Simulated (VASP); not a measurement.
The input files of a VASP run:

File POSCAR:
```
Eu
1
   -2.3358000000     2.3358000000     2.3358000000
    2.3358000000    -2.3358000000     2.3358000000
    2.3358000000     2.3358000000    -2.3358000000
Eu
1
Direct
  0.0000000000   0.0000000000   0.0000000000
```

KPOINTS:
```
Automatic mesh
0
Gamma
2 2 2
0 0 0
```

**INCAR**
```
SYSTEM = Eu
PREC = Accurate
ENCUT = 400
EDIFF = 1E-6
NELM = 25
ALGO = VeryFast
LREAL = .FALSE.
LASPH = .TRUE.
ISMEAR = 1
SIGMA = 0.1
GGA = PE
LMAXMIX = 6
LWAVE = .FALSE.
LCHARG = .FALSE.
ISIF = 2
HFSCREEN = 0.2
AEXX = 0.25
LHFCALC = .TRUE.
PRECFOCK = Fast
ISYM = 3
```

POTCAR, in this order: Eu_2 (PBE.64 set). Program: vasp_std.

Question: Does this input run properly? What does VASP do?

Answer: There is a fault: a hybrid functional was run with ALGO = VeryFast. Convergence was not reached. Against the sound run, the energy per atom (σ→0) rises by 76.185 eV/atom; the pressure falls by 40.35 GPa.

**standard output**
```
 POSCAR found type information on POSCAR Eu
 POSCAR found :  1 types and       1 ions
 Reading from existing POTCAR
 Reading from existing POTCAR
 LDA part: xc-table for (Slater+PW92), standard interpolation
 POSCAR, INCAR and KPOINTS ok, starting setup
 WAVECAR not read
 entering main loop
       N       E                     dE             d eps       ncg     rms          rms(c)
RMM:   1    -0.153648677315E+04   -0.15365E+04   -0.21364E+03    24   0.565E+02
RMM:   2    -0.155722301163E+04   -0.20736E+02   -0.26781E+02    24   0.286E+02
RMM:   3    -0.154419109475E+04    0.13032E+02    0.10148E+02    24   0.342E+02
RMM:   4    -0.154260327365E+04    0.15878E+01    0.31584E+01    24   0.351E+02
RMM:   5    -0.154277549395E+04   -0.17222E+00    0.47482E+00    24   0.340E+02
RMM:   6    -0.154185848215E+04    0.91701E+00    0.16952E+01    24   0.317E+02
RMM:   7    -0.154242148679E+04   -0.56300E+00   -0.80324E-01    24   0.303E+02
RMM:   8    -0.154215848810E+04    0.26300E+00    0.77027E+00    24   0.303E+02
RMM:   9    -0.152076810104E+04    0.21390E+02    0.25042E+02    87   0.297E+02
RMM:  10    -0.152380869431E+04   -0.30406E+01   -0.51672E-02    89   0.312E+01
RMM:  11    -0.152395896367E+04   -0.15027E+00   -0.21356E+00    94   0.597E+00
RMM:  12    -0.152404712999E+04   -0.88166E-01   -0.77651E-01    91   0.346E+00    0.214E+01
RMM:  13     0.720144744540E+02    0.15961E+04   -0.13746E+00    78   0.124E+01    0.108E+01
RMM:  14     0.736793206289E+02    0.16648E+01   -0.31885E+00    88   0.157E+01    0.460E+00
RMM:  15     0.738519442177E+02    0.17262E+00   -0.25307E+00    93   0.104E+01    0.674E+00
RMM:  16     0.738523262723E+02    0.38205E-03   -0.32796E+00    89   0.528E+00    0.399E+00
RMM:  17     0.737666627564E+02   -0.85664E-01   -0.16935E+00    94   0.426E+00    0.251E+00
RMM:  18     0.738836716897E+02    0.11701E+00   -0.89470E-01    93   0.336E+00    0.151E+00
RMM:  19     0.739124990558E+02    0.28827E-01   -0.10288E+00    94   0.320E+00    0.926E-01
RMM:  20     0.739109404591E+02   -0.15586E-02   -0.11887E+00    94   0.307E+00    0.539E-01
RMM:  21     0.739631932337E+02    0.52253E-01   -0.59392E-01    94   0.301E+00    0.425E-01
RMM:  22     0.739515614976E+02   -0.11632E-01   -0.87800E-01    93   0.305E+00    0.227E-01
RMM:  23     0.739559686460E+02    0.44071E-02   -0.78867E-01    94   0.298E+00    0.212E-01
RMM:  24     0.739833307196E+02    0.27362E-01   -0.69044E-01    94   0.298E+00    0.117E-01
RMM:  25     0.739800216864E+02   -0.33090E-02   -0.68894E-01    94   0.293E+00

 -----------------------------------------------------------------------------
|                                                                             |
|           W    W    AA    RRRRR   N    N  II  N    N   GGGG   !!!           |
|           W    W   A  A   R    R  NN   N  II  NN   N  G    G  !!!           |
|           W    W  A    A  R    R  N N  N  II  N N  N  G       !!!           |
|           W WW W  AAAAAA  RRRRR   N  N N  II  N  N N  G  GGG   !            |
|           WW  WW  A    A  R   R   N   NN  II  N   NN  G    G                |
|           W    W  A    A  R    R  N    N  II  N    N   GGGG   !!!           |
|                                                                             |
|     The electronic self-consistency was not achieved in the given           |
|     number of steps (NELM). The forces and other quantities evaluated       |
|     might not be reliable so examine the results carefully. If you find     |
|     spurious results, we suggest increasing NELM, if you were close to      |
|     convergence or switching to a different ALGO or adjusting the           |
|     density mixing parameters otherwise.                                    |
|                                                                             |
 -----------------------------------------------------------------------------

   1 F= 0.73980022E+02 E0= 0.73982982E+02  d E =-.887975E-02
```

File OUTCAR:
```
------------------------ aborting loop EDIFF was not reached (unconverged)  ----------------------------
  FORCE on cell =-STRESS in cart. coord.  units (eV):
  Direction    XX          YY          ZZ          XY          YZ          ZX
  --------------------------------------------------------------------------------------
  Total      -15.1005306    -15.1005306    -15.1005306     -0.0000000      0.0000000      0.0000000
  in kB     -474.6088546   -474.6088546   -474.6088546     -0.0000000      0.0000000      0.0000000
  external PRESSURE =    -474.6088546 kB  Pullay stress =       0.0000000 kB
  volume of cell :       50.98
      direct lattice vectors                 reciprocal lattice vectors
    -2.335800000  2.335800000  2.335800000     0.000000000  0.214059423  0.214059423
     2.335800000 -2.335800000  2.335800000     0.214059423  0.000000000  0.214059423
     2.335800000  2.335800000 -2.335800000     0.214059423  0.214059423  0.000000000
 POSITION                                       TOTAL-FORCE (eV/Angst)
 -----------------------------------------------------------------------------------
      0.00000      0.00000      0.00000        -0.000000     -0.000000     -0.000000
 -----------------------------------------------------------------------------------
    total drift:                               -0.000710     -0.000919     -0.001175
  FREE ENERGIE OF THE ION-ELECTRON SYSTEM (eV)
  ---------------------------------------------------
  free  energy   TOTEN  =        73.9800216864 eV

  energy  without entropy=       73.9889014373  energy(sigma->0) =       73.98298160

  exchange ACFDT corr.  =        -0.09749976  see jH, gK, PRB 81, 115126
```
(Selected blocks of OUTCAR.)

To mend it, set ALGO = Normal and NELM = 100: the mended run needs 80 electronic steps, more than the 25 allowed here.

The mended run (HSE06 screened hybrid, plane waves, VASP's PBE PAW potentials (set 64)) converges, and its OSZICAR ends with
```
   1 F= -.22019177E+01 E0= -.22021592E+01  d E =0.724738E-03
```

The compound is Eu in the bcc structure. The cell was not relaxed at this level, and the 2 2 2 mesh is too coarse for converged energies or pressures of a metal. The 4f electrons are frozen in the core of the lanthanide potential, so the 4f levels and their magnetism are missing.
